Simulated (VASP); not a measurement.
# Al in VASP: a series of runs

Al is run at these levels: PBE; tasks: single point.

Everything below comes from runs of VASP 6.6.1. Logs are shortened: lines on timing, memory, paths and dates and some standing lists are left out, and cuts for length are marked.

### Step 1. The cell of the first run

The cell holds a slab with vacuum, 24 atoms: a = 5.728 Å, b = 8.591 Å, c = 18.075 Å, α = 90.00°, β = 90.00°, γ = 90.00°.

### Step 2. Single point, PBE

The input, INCAR:

```
SYSTEM = Al
ALGO = Normal
EDIFF = 1E-7
ENCUT = 520
GGA = PE
ISIF = 2
ISMEAR = -1
LASPH = .TRUE.
LCHARG = .TRUE.
LELF = .TRUE.
LREAL = Auto
LVHAR = .TRUE.
LWAVE = .FALSE.
NBANDS = 54
NELM = 100
PREC = Accurate
SIGMA = 0.05
```

The input, KPOINTS:

```
k-points
0
G
  2 1 1
  0 0 0
```

The input, POSCAR:

```
Al
1.0
    5.7275650000      0.0000000000      0.0000000000
    0.0000000000      8.5913470000      0.0000000000
    0.0000000000      0.0000000000     18.0750000000
Al
24
Direct
    0.2500015277      0.1666676948      0.0553250346
    0.7500045831      0.1666676948      0.0553250346
    0.2500015277      0.5000030845      0.0553250346
    0.7500045831      0.5000030845      0.0553250346
    0.2500015277      0.8333384742      0.0553250346
    0.7500045831      0.8333384742      0.0553250346
    0.0212481220     -0.0223480672      0.1661742739
    0.5117532494     -0.0154224943      0.1751922545
   -0.0244955753      0.2986493270      0.1854273859
    0.4601955630      0.3135480385      0.1589100968
   -0.0319332910      0.6270727978      0.1779861687
    0.4375332275      0.6556247815      0.1872088520
    0.2507522830      0.1453322744      0.2973886584
    0.7771365318      0.0937338464      0.2950871369
    0.2262567077      0.4677497021      0.2849626556
    0.6914631261      0.4632800887      0.2942295989
    0.2125685173      0.7859535880      0.3003208852
    0.7589088906      0.7781434041      0.2853388658
    0.0069837706      0.0229882462      0.4319059474
    0.5151403782     -0.0221967522      0.4146943292
   -0.0610730738      0.3400048910      0.3854882434
    0.4484802879      0.3168653297      0.4029930844
   -0.0129374350      0.6568818603      0.4011396957
    0.4593225917      0.6445322253      0.4292116183
```

Potentials or basis: VASP PAW PBE potentials, release 64 (Al).

Command:

```console
> cat potpaw_PBE.64/Al/POTCAR > POTCAR
> mpirun -np 1 vasp_std > vasp.out
```

OUTCAR:

```text
SYSTEM = Al
   EDIFF = 1E-7
   ENCUT = 520
   GGA = PE
   ISIF = 2
   ISMEAR = -1
   LASPH = .TRUE.
   LREAL = Auto
   NELM = 100
   PREC = Accurate

 ion  position               nearest neighbor table
   1  0.250  0.167  0.055-  10 2.56   5 2.86   2 2.86   2 2.86   3 2.86   7 2.89   9 3.05   8 3.06

   2  0.750  0.167  0.055-  10 2.80   6 2.86   1 2.86   1 2.86   4 2.86   9 2.91   8 3.00   7 3.01

   3  0.250  0.500  0.055-  10 2.74   4 2.86   4 2.86   5 2.86   1 2.86  12 2.94  11 2.95   9 3.32
[... 16 lines left out ...]
                             7 3.03  12 3.05   6 3.10   5 3.27
  12  0.438  0.656  0.187-  17 2.66  15 2.68  11 2.71  18 2.76   8 2.87  16 2.93   3 2.94  10 2.99
                             5 3.03  11 3.05   4 3.27   6 3.35
  13  0.251  0.145  0.297-  22 2.66  14 2.75  15 2.78   9 2.88  21 2.92  20 2.98  19 2.99   8 3.00
                            14 3.05   7 3.07  17 3.10  10 3.13
  14  0.777  0.094  0.295-  18 2.72  13 2.75   8 2.81  20 2.81  21 2.83  19 2.87   9 2.88   7 2.89
                            13 3.05  16 3.21  22 3.32
  15  0.226  0.468  0.285-  16 2.67  12 2.68  21 2.69   9 2.72  17 2.75  13 2.78  11 2.79  22 2.80
                            10 2.96  23 2.99  16 3.07  24 3.30
  16  0.691  0.463  0.294-  21 2.42  15 2.67  22 2.72  18 2.74   9 2.92  12 2.93  11 2.98  23 3.06
                            10 3.06  15 3.07  24 3.19  14 3.21
  17  0.213  0.786  0.300-  23 2.49  18 2.61  12 2.66  15 2.75  11 2.95  24 2.98  13 3.10   7 3.13
                            18 3.14  20 3.16   8 3.31  19 3.35
  18  0.759  0.778  0.285-  17 2.61  11 2.62  23 2.68  14 2.72  16 2.74  12 2.76   8 3.02   7 3.14
                            17 3.14  20 3.22  24 3.32
  19  0.007  0.023  0.432-  20 2.86  14 2.87  21 2.88  20 2.95  13 2.99  23 3.20  17 3.35
  20  0.515  0.978  0.415-  14 2.81  19 2.86  24 2.89  22 2.95  19 2.95  13 2.98  17 3.16  18 3.22

  21  0.939  0.340  0.385-  16 2.42  15 2.69  23 2.75  14 2.83  22 2.83  19 2.88  13 2.92  22 2.94

  22  0.448  0.317  0.403-  13 2.66  16 2.72  15 2.80  21 2.83  24 2.86  21 2.94  20 2.95  14 3.32

  23  0.987  0.657  0.401-  17 2.49  18 2.68  21 2.75  24 2.75  15 2.99  16 3.06  24 3.07  19 3.20

  24  0.459  0.645  0.429-  23 2.75  22 2.86  20 2.89  17 2.98  23 3.07  16 3.19  15 3.30  18 3.32

  LATTYP: Found a simple orthorhombic cell.
 ALAT       =     5.7275650000
 B/A-ratio  =     1.4999999127
 C/A-ratio  =     3.1557913354

  Lattice vectors:

 A1 = (   5.7275650000,   0.0000000000,   0.0000000000)
 A2 = (   0.0000000000,   8.5913470000,   0.0000000000)
 A3 = (   0.0000000000,   0.0000000000,  18.0750000000)

Analysis of symmetry for initial positions (statically):
=====================================================================
 Subroutine PRICEL returns:
 Original cell was already a primitive cell.

 Routine SETGRP: Setting up the symmetry group for a
 simple orthorhombic supercell.

[... 158 lines left out ...]
     AMIX     =   0.40;   BMIX     =  1.00
     AMIX_MAG =   1.60;   BMIX_MAG =  1.00
  volume/ion in A,a.u.               =      37.06       250.09
  Fermi-wavevector in a.u.,A,eV,Ry     =   0.708189  1.338283  6.823751  0.501532
  Thomas-Fermi vector in A             =   1.794438
   LORBIT       =      0    0 simple, 1 ext, 2 COOP (PROOUT), +10 PAW based schemes
   GGA     = PE    functional components
   LHFCALC =     F    Hartree Fock is set to
   AEXX    =    0.0000 exact exchange contribution
   IVDW    =     0    specifies the selected vdW correction
   LEPSILON=     F    determine dielectric tensor
   LRPA    =     F    only Hartree local field effects (RPA)
 non-spin polarized calculation
  energy-cutoff  :      520.00
  volume of cell :      889.43
 maximum number of plane-waves:     23949
 NGX is ok and might be reduce to    48
   NGX = 21   NGY = 31   NGZ = 67

 number of electron      72.0000000 magnetization

 Free energy of the ion-electron system (eV)
  ---------------------------------------------------
  ext. energy  EPLUGINS =         0.00000000
  ---------------------------------------------------
  free energy    TOTEN  =       -80.69568504 eV

  energy without entropy =      -80.54887591  energy(sigma->0) =      -80.62228048

 E-fermi :   1.1588     XC(G=0):  -5.7502

 val. band max:        1.0908773048   @ k =   0.0000   0.0000   0.0000
 cond. band min:       1.1988676661   @ k =   0.0000   0.0000   0.0000
 fundamental gap:      0.1079903613
 Fermi energy:         1.1587569047

 k-point     1 :       0.0000    0.0000    0.0000
  band No.  band energies     occupation
      1      -8.9305      2.00000
      2      -7.7023      2.00000
      3      -7.0292      2.00000
      4      -6.8105      2.00000
      5      -5.7725      2.00000
      6      -5.6880      2.00000
[... 40 lines left out ...]
     47       3.0790      0.00000
     48       3.2221      0.00000

 k-point     2 :       0.5000    0.0000    0.0000
  band No.  band energies     occupation
      1      -7.9652      2.00000
      2      -7.6633      2.00000
      3      -6.6602      2.00000
      4      -6.5201      2.00000
      5      -6.1447      2.00000
      6      -5.7523      2.00000
[... 40 lines left out ...]
     47       2.9587      0.00000
     48       3.0497      0.00000
 [bands above 48 left out]

------------------------ aborting loop because EDIFF is reached ----------------------------------------

  FORCE on cell =-STRESS in cart. coord.  units (eV):
  Direction    XX          YY          ZZ          XY          YZ          ZX
  --------------------------------------------------------------------------------------
  -------------------------------------------------------------------------------------
  Total      -19.4490870      9.0834151     -6.7861187      2.2839165     -0.6353006      0.4606425
  in kB      -35.0348456     16.3625186    -12.2242562      4.1141604     -1.1444063      0.8297839
  external PRESSURE =     -10.2988611 kB  Pullay stress =       0.0000000 kB

 VOLUME and BASIS-vectors are now :
 -----------------------------------------------------------------------------
  energy-cutoff  :      520.00
  volume of cell :      889.43
      direct lattice vectors                 reciprocal lattice vectors
     5.727565000  0.000000000  0.000000000     0.174594265  0.000000000  0.000000000
     0.000000000  8.591347000  0.000000000     0.000000000  0.116396183  0.000000000
     0.000000000  0.000000000 18.075000000     0.000000000  0.000000000  0.055325035

 POSITION                                       TOTAL-FORCE (eV/Angst)
 -----------------------------------------------------------------------------------
      1.43190      1.43190      1.00000        -0.558782     -0.252526     -0.000813
      4.29570      1.43190      1.00000         0.285838     -0.052237      0.206386
      1.43190      4.29570      1.00000        -0.316401      0.237964      0.223871
      4.29570      4.29570      1.00000         0.134206      0.100247      0.314501
      1.43190      7.15950      1.00000         0.271659     -0.400119      0.329063
      4.29570      7.15950      1.00000        -0.143818     -0.299894      0.403041
[... 16 lines left out ...]
      5.65347      5.64350      7.25060        -0.716600     -0.412155      0.720896
      2.63080      5.53740      7.75800         0.280883     -0.037227     -0.570530
 -----------------------------------------------------------------------------------
    total drift:                               -0.007845     -0.004227     -0.009132

  FREE ENERGIE OF THE ION-ELECTRON SYSTEM (eV)
  ---------------------------------------------------
  free  energy   TOTEN  =       -80.6956850436 eV

  energy  without entropy=      -80.5488759127  energy(sigma->0) =      -80.62228048
```

stdout:

```text
POSCAR found type information on POSCAR Al
 POSCAR found :  1 types and      24 ions
 scaLAPACK will be used
 LDA part: xc-table for (Slater+PW92), standard interpolation
 POSCAR, INCAR and KPOINTS ok, starting setup
 FFT: planning ... GRIDC
 FFT: planning ... GRID_SOFT
 FFT: planning ... GRID
 WAVECAR not read
 entering main loop
```

It took 4.4 min on 1 thread of Intel Xeon 6975P-C, shared host; peak memory 0.76 GiB.

What came out:

```yaml
Free_energy: -80.6957 eV
Largest_force: 1.640 eV/Å
Band_gap_on_the_k_mesh: zero (bands 36 and 37 overlap by 0.20 eV)
```

Forces on the atoms (eV/Å):
```
Al  -0.559 -0.253 -0.001
Al   0.286 -0.052  0.206
Al  -0.316  0.238  0.224
Al   0.134  0.100  0.315
Al   0.272 -0.400  0.329
Al  -0.144 -0.300  0.403
Al  -0.171 -0.035  0.547
Al  -0.124 -0.053  0.086
Al  -0.310  0.117 -0.225
Al   0.643  0.377  0.971
Al  -0.049 -0.074 -0.696
Al   0.757 -0.161 -0.829
Al   0.032 -0.646 -0.380
Al  -0.236  0.324 -0.137
Al  -0.141 -0.022  0.194
Al  -0.322  0.556 -1.339
Al   0.717  1.260 -0.453
Al  -0.781  0.671  0.235
Al  -0.009 -0.161 -0.591
Al  -0.090  0.053 -0.213
Al   0.887 -0.892  1.053
Al  -0.039 -0.199  0.150
Al  -0.717 -0.412  0.721
Al   0.281 -0.037 -0.571
```

Levels at points of the mesh, in eV from the Fermi level:
| k point | band 33 | band 34 | band 35 | band 36 | band 37 | band 38 | band 39 | band 40 |
| --- | --- | --- | --- | --- | --- | --- | --- | --- |
| (0.00, 0.00, 0.00) | -0.70 | -0.62 | -0.56 | -0.23 | -0.07 | 0.04 | 0.07 | 0.72 |
| (0.50, 0.00, 0.00) | -0.16 | -0.10 | -0.07 | 0.13 | 0.64 | 0.77 | 0.84 | 0.96 |

Caveat: the k points lie up to 0.73 Å⁻¹ apart.

### Step 3. Single point, PBE

The input, INCAR:

```
ALGO = Normal ; EDIFF = 1E-6
ENCUT = 520 ; GGA = PE
ISIF = 2 ; ISMEAR = -1
LASPH = T ; LCHARG = T
LELF = T ; LREAL = Auto
LVHAR = T ; LWAVE = F
NBANDS = 54 ; NELM = 80
PREC = Accurate ; SIGMA = 0.05
```

The input, KPOINTS:

```
k-points
0
Gamma
  2 1 1
```

The input, POSCAR:

```
Al
1.0
    5.7275650000      0.0000000000      0.0000000000
    0.0000000000      8.5913470000      0.0000000000
    0.0000000000      0.0000000000     18.0750000000
Al
24
Direct
    0.2500015277      0.1666676948      0.0553250346
    0.7500045831      0.1666676948      0.0553250346
    0.2500015277      0.5000030845      0.0553250346
    0.7500045831      0.5000030845      0.0553250346
    0.2500015277      0.8333384742      0.0553250346
    0.7500045831      0.8333384742      0.0553250346
   -0.0042601001     -0.0014316731      0.1538257261
    0.4800643904      0.0006634582      0.1643264177
   -0.0062853935      0.3213931413      0.1634080221
    0.4915876118      0.3260839074      0.1581798064
   -0.0159753752      0.6765062568      0.1580968188
    0.4736218620      0.6737011088      0.1591424620
    0.2443970518      0.1484866110      0.2659474412
    0.7176522658      0.1496040144      0.2743236515
    0.2445541866      0.4721029194      0.2716514523
    0.7155745941      0.4613595517      0.2729626556
    0.2130573813      0.8071842518      0.2664066390
    0.7515933909      0.8027262780      0.2711645920
   -0.0202005564     -0.0346977022      0.3824619640
    0.4826483855     -0.0312640148      0.3749543568
   -0.0163071043      0.2933998592      0.3822683264
    0.4781787723      0.3117322580      0.3923098202
   -0.0057790702      0.6285393897      0.3747330567
    0.4670745771      0.6526217600      0.3773609959
```

Potentials or basis: VASP PAW PBE potentials, release 64 (Al).

Command:

```console
> cat potpaw_PBE.64/Al/POTCAR > POTCAR
> mpirun -np 1 vasp_std > vasp.out
```

OUTCAR:

```text
EDIFF = 1E-6
   ENCUT = 520
   GGA = PE
   ISIF = 2
   ISMEAR = -1
   LASPH = T
   LREAL = Auto
   NELM = 80
   PREC = Accurate

 ion  position               nearest neighbor table
   1  0.250  0.167  0.055-  10 2.69   7 2.72   8 2.77   9 2.78   5 2.86   2 2.86   2 2.86   3 2.86

   2  0.750  0.167  0.055-   7 2.69  10 2.74   9 2.74   6 2.86   1 2.86   1 2.86   4 2.86   8 2.88

   3  0.250  0.500  0.055-  12 2.72  10 2.76  11 2.84   4 2.86   4 2.86   5 2.86   1 2.86   9 2.89
[... 39 lines left out ...]
  23  0.994  0.629  0.375-  15 2.71  24 2.72  18 2.77  17 2.79  16 2.83  21 2.88  19 2.90  24 3.03

  24  0.467  0.653  0.377-  23 2.72  20 2.72  15 2.77  17 2.81  18 2.83  16 2.88  22 2.94  23 3.03

  LATTYP: Found a simple orthorhombic cell.
 ALAT       =     5.7275650000
 B/A-ratio  =     1.4999999127
 C/A-ratio  =     3.1557913354

  Lattice vectors:

 A1 = (   5.7275650000,   0.0000000000,   0.0000000000)
 A2 = (   0.0000000000,   8.5913470000,   0.0000000000)
 A3 = (   0.0000000000,   0.0000000000,  18.0750000000)

Analysis of symmetry for initial positions (statically):
[... 250 lines left out ...]
     48       3.2081      0.00000

 k-point     2 :       0.5000    0.0000    0.0000
  band No.  band energies     occupation
      1      -8.5850      2.00000
      2      -8.3726      2.00000
      3      -7.1101      2.00000
      4      -7.0000      2.00000
      5      -6.7335      2.00000
      6      -6.5551      2.00000
[... 40 lines left out ...]
     47       2.7017      0.00000
     48       2.7194      0.00000
 [bands above 48 left out]

------------------------ aborting loop because EDIFF is reached ----------------------------------------

  FORCE on cell =-STRESS in cart. coord.  units (eV):
  Direction    XX          YY          ZZ          XY          YZ          ZX
  --------------------------------------------------------------------------------------
  -------------------------------------------------------------------------------------
  Total      -26.4336747     19.4945646     10.0916208      0.0894821      1.3467131      1.5975022
  in kB      -47.6166163     35.1167673     18.1786619      0.1611896      2.4259177      2.8776797
  external PRESSURE =       1.8929376 kB  Pullay stress =       0.0000000 kB

 VOLUME and BASIS-vectors are now :
 -----------------------------------------------------------------------------
  energy-cutoff  :      520.00
  volume of cell :      889.43
      direct lattice vectors                 reciprocal lattice vectors
     5.727565000  0.000000000  0.000000000     0.174594265  0.000000000  0.000000000
     0.000000000  8.591347000  0.000000000     0.000000000  0.116396183  0.000000000
     0.000000000  0.000000000 18.075000000     0.000000000  0.000000000  0.055325035

 POSITION                                       TOTAL-FORCE (eV/Angst)
 -----------------------------------------------------------------------------------
      1.43190      1.43190      1.00000        -0.050775      0.012731     -0.541701
      4.29570      1.43190      1.00000        -0.136634     -0.035647     -0.533567
      1.43190      4.29570      1.00000        -0.206056     -0.018098     -0.131075
      4.29570      4.29570      1.00000        -0.027535      0.002355     -0.147345
      1.43190      7.15950      1.00000        -0.004691      0.099647     -0.685648
      4.29570      7.15950      1.00000        -0.335312      0.118444     -0.622148
[... 16 lines left out ...]
      5.69446      5.40000      6.77330        -0.461617     -0.011600      0.388129
      2.67520      5.60690      6.82080         0.413042     -0.349635      0.035113
 -----------------------------------------------------------------------------------
    total drift:                               -0.005464      0.002730     -0.009632

  FREE ENERGIE OF THE ION-ELECTRON SYSTEM (eV)
  ---------------------------------------------------
  free  energy   TOTEN  =       -82.4931918174 eV

  energy  without entropy=      -82.4442320673  energy(sigma->0) =      -82.46871194
```

It took 4.2 min on 1 thread of Intel Xeon 6975P-C, shared host; peak memory 0.76 GiB.

Results:

```
Free energy   : -82.4932 eV
Largest force : 1.095 eV/Å
```

Forces on the atoms (eV/Å):
```
Al  -0.051  0.013 -0.542
Al  -0.137 -0.036 -0.534
Al  -0.206 -0.018 -0.131
Al  -0.028  0.002 -0.147
Al  -0.005  0.100 -0.686
Al  -0.335  0.118 -0.622
Al  -0.328  0.085  0.670
Al   0.610 -0.491 -0.400
Al  -0.189  0.430 -0.089
Al   0.113  0.274  0.040
Al  -0.065 -0.930 -0.114
Al   0.581 -0.457  0.251
Al  -0.620 -0.032  0.903
Al   0.617 -0.362  0.031
Al  -0.294  0.045  0.014
Al   0.461  0.652  0.298
Al   0.683  0.412  0.537
Al  -0.758  0.239  0.113
Al   0.076  0.062 -0.015
Al  -0.107  0.226  0.109
Al  -0.059  0.154  0.053
Al   0.086 -0.126 -0.163
Al  -0.462 -0.012  0.388
Al   0.413 -0.350  0.035
```

Caveat: the k points lie up to 0.73 Å⁻¹ apart.

(Part 1 of 2 ends here.)
